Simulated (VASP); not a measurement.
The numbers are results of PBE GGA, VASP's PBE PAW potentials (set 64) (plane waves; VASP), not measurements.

VASP ran on this input.

### POSCAR
```
WSe2
1
    3.3830090000     0.0000000000     0.0000000000
   -1.6915040000     2.9297720000     0.0000000000
    0.0000000000     0.0000000000    13.9981970000
W Se
2 4
Direct
  0.6666670000   0.3333330000   0.7500000000
  0.3333330000   0.6666670000   0.2500000000
  0.3333330000   0.6666670000   0.8710000000
  0.6666670000   0.3333330000   0.1290000000
  0.6666670000   0.3333330000   0.3710000000
  0.3333330000   0.6666670000   0.6290000000
```

INCAR:
```
# general
SYSTEM  = WSe2
PREC    = Accurate
ENCUT   = 300
LREAL   = .FALSE.
LASPH   = .TRUE.

# electronic loop
EDIFF   = 1E-6
NELM    = 100
ALGO    = Normal
LMAXMIX = 6

# smearing
ISMEAR  = 0
SIGMA   = 0.272

# functional
GGA     = PE

# ions
ISIF    = 2

# output
LWAVE   = .FALSE.
LCHARG  = .FALSE.
```

KPOINTS:
```
kpoints
0
gamma
 4 4 4
0.5 0.5 0.5
```

POTCAR, in this order: W_sv Se (PBE.64 set). Program: vasp_std.

The run wrote:

### OSZICAR
```
       N       E                     dE             d eps       ncg     rms          rms(c)
DAV:   1     0.389161925194E+03    0.38916E+03   -0.21838E+04   856   0.108E+03
DAV:   2    -0.204113387919E+02   -0.40957E+03   -0.40112E+03   918   0.335E+02
DAV:   3    -0.447791818710E+02   -0.24368E+02   -0.24112E+02   954   0.774E+01
DAV:   4    -0.453511170799E+02   -0.57194E+00   -0.57072E+00   908   0.120E+01
DAV:   5    -0.453656212666E+02   -0.14504E-01   -0.14499E-01   971   0.182E+00    0.261E+01
DAV:   6    -0.436162379779E+02    0.17494E+01   -0.15174E+01   854   0.200E+01    0.900E+00
DAV:   7    -0.433115111160E+02    0.30473E+00   -0.62169E+00   871   0.101E+01    0.554E+00
DAV:   8    -0.431160755582E+02    0.19544E+00   -0.82240E-01   997   0.490E+00    0.112E+00
DAV:   9    -0.431181920963E+02   -0.21165E-02   -0.74438E-02   943   0.133E+00    0.750E-01
DAV:  10    -0.431172342238E+02    0.95787E-03   -0.22180E-02   987   0.919E-01    0.217E-01
DAV:  11    -0.431170196540E+02    0.21457E-03   -0.29548E-03   965   0.319E-01    0.997E-02
DAV:  12    -0.431170351700E+02   -0.15516E-04   -0.14544E-04   920   0.579E-02    0.964E-02
DAV:  13    -0.431170402551E+02   -0.50850E-05   -0.16809E-04   974   0.691E-02    0.599E-03
DAV:  14    -0.431170433788E+02   -0.31237E-05   -0.52981E-06   816   0.132E-02    0.583E-03
DAV:  15    -0.431170437804E+02   -0.40165E-06   -0.10315E-06   661   0.514E-03
   1 F= -.43117044E+02 E0= -.43117039E+02  d E =-.104166E-04
```

**OUTCAR**
```
------------------------ aborting loop because EDIFF is reached ----------------------------------------
  FORCE on cell =-STRESS in cart. coord.  units (eV):
  Direction    XX          YY          ZZ          XY          YZ          ZX
  --------------------------------------------------------------------------------------
  Total       -4.3531038     -4.3531046     -3.6845207     -0.0000007      0.0000000     -0.0000000
  in kB      -50.2690327    -50.2690418    -42.5483288     -0.0000086      0.0000000     -0.0000000
  external PRESSURE =     -47.6954678 kB  Pullay stress =       0.0000000 kB
  volume of cell :      138.74
      direct lattice vectors                 reciprocal lattice vectors
     3.383009000  0.000000000  0.000000000     0.295594839  0.170661694  0.000000000
    -1.691504000  2.929772000  0.000000000     0.000000000  0.341323489  0.000000000
     0.000000000  0.000000000 13.998197000     0.000000000  0.000000000  0.071437772
 POSITION                                       TOTAL-FORCE (eV/Angst)
 -----------------------------------------------------------------------------------
      1.69151      0.97659     10.49865        -0.000000      0.000000      0.000000
     -0.00000      1.95318      3.49955         0.000000     -0.000000      0.000000
     -0.00000      1.95318     12.19243        -0.000000      0.000000     -0.566931
      1.69151      0.97659      1.80577         0.000000     -0.000000      0.566931
      1.69151      0.97659      5.19333         0.000000      0.000000     -0.566931
     -0.00000      1.95318      8.80487        -0.000000     -0.000000      0.566931
 -----------------------------------------------------------------------------------
    total drift:                               -0.001050      0.000421      0.000001
  FREE ENERGIE OF THE ION-ELECTRON SYSTEM (eV)
  ---------------------------------------------------
  free  energy   TOTEN  =       -43.1170437804 eV

  energy  without entropy=      -43.1170333638  energy(sigma->0) =      -43.11703857
```
(Selected blocks of OUTCAR.)

At this cut-off the stress carries a Pulay error, which pulls relaxed volumes low.

The structure is a computed database's layered WSe2 entry (P6_3/mmc) with its cell scaled up, so the W–Se bonds are stretched; much of the negative pressure and the forces pulling Se towards W come from that. How this phase stands against other phases isn't given here. The cell was not relaxed at this level. The k-mesh is coarse (spacing up to 0.54 per Å, 2π included), so the numbers may not be converged in it. The run is one of a series of settings (ISMEAR = 0, SIGMA = 0.272, KPOINTS 4×4×4 Γ-centred mesh shifted by (0.5, 0.5, 0.5) against the base run), some of them coarse on purpose.
